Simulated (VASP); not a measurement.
# Zr4CoS8 in VASP: notebook, part 2 of 2

VASP 6.6.1. The steps go on from the part before.

## 3. Single point, PBE, collinear spin, typed start

INCAR

```
SYSTEM = Zr4CoS8
PREC = Accurate ; ENCUT = 520
EDIFF = 1E-6 ; ISMEAR = -1
SIGMA = 0.05 ; LREAL = .FALSE.
LASPH = .TRUE. ; NELM = 150
ALGO = Fast ; ISIF = 2
LWAVE = .FALSE. ; LCHARG = .FALSE.
ISPIN = 2 ; MAGMOM = 0 0 -0.07 0 0 0 0 0 0 0 0 0 1.18
LORBIT = 11 ; LMAXMIX = 4
GGA = PE ; NBANDS = 68
```

KPOINTS

```
regular mesh
0
G
  2 2 1
  0 0 0
```

POSCAR

```
Zr4CoS8
1.0
    7.3600000000      0.0000000000      0.0000000000
   -3.6800000000      6.3739470000      0.0000000000
    0.0000000000      0.0000000000     14.9000000000
Zr S Co
4 8 1
Direct
   -0.0030881010     -0.0006357128      0.1776002685
    0.0034289656      0.5021660833      0.1609742953
    0.4982863408      0.0071922468      0.1502275168
    0.5062068773      0.5086382111      0.1773632886
    0.3520731869      0.1535001781      0.2703161074
    0.1724005317      0.3330143787      0.0764019463
    0.3090774109      0.6512656914      0.2705165101
    0.1562491622      0.8406197918      0.0677030201
    0.8545228062      0.1967964277      0.2705730872
    0.6650363390      0.3491748519      0.0676395302
    0.8347741335      0.6707278865      0.2725465772
    0.6768000309      0.8290826704      0.0732774497
    0.5509082407     -0.0451169425      0.3098269128
```

Potentials or basis: VASP PAW PBE potentials, release 64 (Zr_sv, S, Co).

Run with:

```console
$ cat potpaw_PBE.64/Zr_sv/POTCAR potpaw_PBE.64/S/POTCAR potpaw_PBE.64/Co/POTCAR > POTCAR
$ mpirun -np 1 vasp_std > vasp.out
```

OUTCAR:

```text
SYSTEM = Zr4CoS8
   PREC = Accurate
   ENCUT = 520
   EDIFF = 1E-6
   ISMEAR = -1
   LREAL = .FALSE.
   LASPH = .TRUE.
   NELM = 150
   ISIF = 2
   ISPIN = 2
   LORBIT = 11
   GGA = PE

 ion  position               nearest neighbor table
   1  0.997  0.999  0.178-  11 2.53  12 2.57   9 2.58   8 2.61   6 2.61   5 2.66   4 3.61   3 3.68
                             2 3.69   2 3.69   3 3.72   4 3.75
   2  0.003  0.502  0.161-   6 2.50   9 2.54   7 2.54   8 2.57  10 2.57  11 2.72   3 3.68   3 3.68
                             4 3.68   1 3.69   4 3.69   1 3.69
   3  0.498  0.007  0.150-  13 2.47   8 2.50  10 2.50  12 2.55   5 2.58   7 2.89   9 2.89   2 3.68
                             4 3.68   1 3.68   2 3.68   4 3.72   1 3.72
   4  0.506  0.509  0.177-  11 2.53  12 2.57   7 2.58  10 2.61   6 2.61   5 2.66   1 3.61   3 3.68
                             2 3.68   2 3.69   3 3.72   1 3.75
   5  0.352  0.154  0.270-   3 2.58  13 2.60   1 2.66   4 2.66
   6  0.172  0.333  0.076-   2 2.50   4 2.61   1 2.61
   7  0.309  0.651  0.271-  13 2.13   2 2.54   4 2.58   3 2.89
   8  0.156  0.841  0.068-   3 2.50   2 2.57   1 2.61
   9  0.855  0.197  0.271-  13 2.13   2 2.54   1 2.58   3 2.89
  10  0.665  0.349  0.068-   3 2.50   2 2.57   4 2.61
  11  0.835  0.671  0.273-   1 2.53   4 2.53   2 2.72
  12  0.677  0.829  0.073-   3 2.55   4 2.57   1 2.57
  13  0.551  0.955  0.310-   9 2.13   7 2.13   3 2.47   5 2.60

  LATTYP: Found a hexagonal cell.
 ALAT       =     7.3600000000
 C/A-ratio  =     2.0244565217
[... 772 lines left out ...]
      2.02638      0.97840      4.02771         0.064230     -0.033205      0.039446
      0.04337      2.12262      1.13839         0.029502     -0.014914      0.013304
     -0.12185      4.15113      4.03070         0.093518     -0.022459      0.007929
     -1.94349      5.35807      1.00877         0.018435     -0.031778     -0.019434
      5.56508      1.25437      4.03154         0.062169     -0.072965      0.013276
      3.60970      2.22562      1.00783         0.034725      0.003694     -0.019476
      3.67566      4.27518      4.06094         0.068190     -0.044781     -0.042900
      1.93022      5.28453      1.09183         0.049747     -0.032390     -0.001075
      0.54071      6.08637      4.61642        -0.594926      0.343725      0.051253
 -----------------------------------------------------------------------------------
    total drift:                                0.003772     -0.001433      0.017557

  FREE ENERGIE OF THE ION-ELECTRON SYSTEM (eV)
  ---------------------------------------------------
  free  energy   TOTEN  =       -90.8852921917 eV

  energy  without entropy=      -90.8482655248  energy(sigma->0) =      -90.86677886

 total charge

# of ion       s       p       d       tot
------------------------------------------
    1        2.166   6.014   1.441   9.621
    2        2.171   6.016   1.479   9.666
    3        2.179   6.006   1.550   9.735
    4        2.166   6.014   1.440   9.620
    5        1.335   2.392   0.000   3.726
    6        1.343   2.416   0.000   3.759
    7        1.330   2.428   0.000   3.758
    8        1.343   2.421   0.000   3.763
    9        1.330   2.428   0.000   3.758
   10        1.343   2.421   0.000   3.763
   11        1.343   2.411   0.000   3.753
   12        1.342   2.418   0.000   3.761
   13        0.407   0.369   7.468   8.243
--------------------------------------------------
tot         19.797  43.753  13.378  76.928

 magnetization (x)

# of ion       s       p       d       tot
------------------------------------------
    1       -0.001   0.000  -0.032  -0.033
    2       -0.002  -0.000  -0.065  -0.068
    3       -0.004  -0.001  -0.099  -0.104
    4       -0.001   0.000  -0.032  -0.033
    5        0.005   0.031   0.000   0.035
    6        0.000   0.009   0.000   0.010
    7        0.001   0.025   0.000   0.026
    8       -0.000  -0.001   0.000  -0.002
    9        0.001   0.025   0.000   0.026
   10       -0.000  -0.001   0.000  -0.002
   11        0.001   0.012   0.000   0.013
   12        0.000   0.001   0.000   0.001
   13        0.019   0.011   1.283   1.313
--------------------------------------------------
tot          0.018   0.112   1.053   1.183
```

stdout:

```text
POSCAR found type information on POSCAR ZrS Co
 POSCAR found :  3 types and      13 ions
 scaLAPACK will be used
 LDA part: xc-table for (Slater+PW92), standard interpolation
 POSCAR, INCAR and KPOINTS ok, starting setup
 FFT: planning ... GRIDC
 FFT: planning ... GRID_SOFT
 FFT: planning ... GRID
 WAVECAR not read
 entering main loop
WARNING in EDDRMM: call to ZHEGV failed, returncode =   8  4     55
WARNING in EDDRMM: call to ZHEGV failed, returncode =   6  3     49
WARNING in EDDRMM: call to ZHEGV failed, returncode =   6  3     18
WARNING in EDDRMM: call to ZHEGV failed, returncode =   6  3     22
WARNING in EDDRMM: call to ZHEGV failed, returncode =   6  3     23
WARNING in EDDRMM: call to ZHEGV failed, returncode =   6  3     60
```

Run time: 17 min. Hardware: 1 thread of Intel Xeon 6975P-C (Granite Rapids), shared host; peak memory 1.1 GiB.

What came out:

| Property | Result |
| --- | --- |
| Free energy | -90.8853 eV |
| Largest force | 0.689 eV/Å |
| Band gap on the k mesh | none (metal or under the smearing width) |
| Net moment | 1.18 μB per cell |
| Site moments | Zr -0.03, -0.07, -0.10; S +0.04, +0.01, +0.03, -0.00, +0.00; Co +1.31 μB |
| Valence electrons inside the program's atomic spheres | Zr 9.62, 9.67, 9.73; S 3.73, 3.76, 3.75; Co 8.24 |

Forces on the atoms (eV/Å):
```
Zr   0.053 -0.008 -0.026
Zr   0.023 -0.008  0.034
Zr   0.065 -0.040 -0.032
Zr   0.033 -0.039 -0.018
S    0.064 -0.033  0.039
S    0.030 -0.015  0.013
S    0.094 -0.022  0.008
S    0.018 -0.032 -0.019
S    0.062 -0.073  0.013
S    0.035  0.004 -0.019
S    0.068 -0.045 -0.043
S    0.050 -0.032 -0.001
Co  -0.595  0.344  0.051
```

Caveat: the k mesh is coarse (spacing up to 0.49 Å⁻¹), so the values aren't converged. With open d or f shells a metallic result of PBE can be an artefact of self-interaction; +U or a hybrid may open a gap.
